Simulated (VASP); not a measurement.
Consider the following.

```yaml
crystal:
  lattice:
    - [3.96936, 0.00000, 0.00000]
    - [0.00000, 2.85580, 2.86891]
    - [0.00000, -2.85580, 2.86891]
  atoms:
    - { symbol: K, position: [0.50000, 0.51228, 0.51228] }
    - { symbol: Nb, position: [0.00000, 0.99781, 0.99781] }
    - { symbol: O, position: [0.00000, 0.53545, 0.02867] }
    - { symbol: O, position: [0.00000, 0.02867, 0.53545] }
    - { symbol: O, position: [0.50000, 0.03379, 0.03379] }
```

Level of theory: r2SCAN meta-GGA, VASP's PBE PAW potentials (set 64) (plane waves; VASP). Numerical set-up: 520 eV cut-off, 7×7×7 Γ-centred mesh, Gaussian smearing of 0.010 eV, potentials K_sv Nb_sv O.

Q: Give the direction-averaged independent-particle dielectric function (no local fields, no excitons; a broadening of 0.1 eV leaves a tail below the gap, and fine structure carries the noise of the k-mesh).

A: 
| ħω (eV) | ε₁ | ε₂ |
|---|---|---|
| 0.00 | 5.09 | 0.00 |
| 0.30 | 5.10 | 0.00 |
| 0.70 | 5.14 | 0.00 |
| 1.00 | 5.20 | 0.00 |
| 1.40 | 5.32 | 0.00 |
| 1.80 | 5.49 | 0.00 |
| 2.10 | 5.68 | 0.00 |
| 2.50 | 6.02 | 0.00 |
| 2.90 | 6.58 | 0.00 |
| 3.20 | 7.29 | 0.00 |
| 3.60 | 8.62 | 1.07 |
| 4.00 | 8.64 | 1.94 |
| 4.30 | 8.41 | 9.02 |
| 4.70 | 5.40 | 3.33 |
| 5.10 | 6.21 | 12.23 |
| 5.40 | 1.30 | 6.51 |
| 5.80 | -0.21 | 7.32 |
| 6.10 | -0.84 | 2.70 |
| 6.50 | 0.59 | 1.53 |
| 6.90 | 2.08 | 0.76 |
| 7.20 | 2.76 | 1.42 |
| 7.60 | 2.85 | 1.09 |
| 8.00 | 3.41 | 3.74 |
| 8.30 | 2.37 | 4.22 |
| 8.70 | 1.38 | 2.31 |
| 9.10 | 2.01 | 3.83 |
| 9.40 | 2.15 | 2.09 |
| 9.80 | 2.61 | 5.21 |
| 10.20 | 0.50 | 3.69 |
| 10.50 | 0.41 | 2.23 |
| 10.90 | 0.66 | 3.14 |
| 11.30 | 0.44 | 2.54 |
ε₂ peaks at 3.9 eV (height 3.7), 4.4 eV (height 11.4), 5.2 eV (height 13.9), 8.1 eV (height 5.2), 9.9 eV (height 5.7); ε₁(0) averages 5.09, so the electronic refractive index below the gap tends to √5.09 = 2.26.

The structure comes from a computed database's KNbO3 entry (Amm2); how it stands against other phases isn't given here. It was relaxed first.
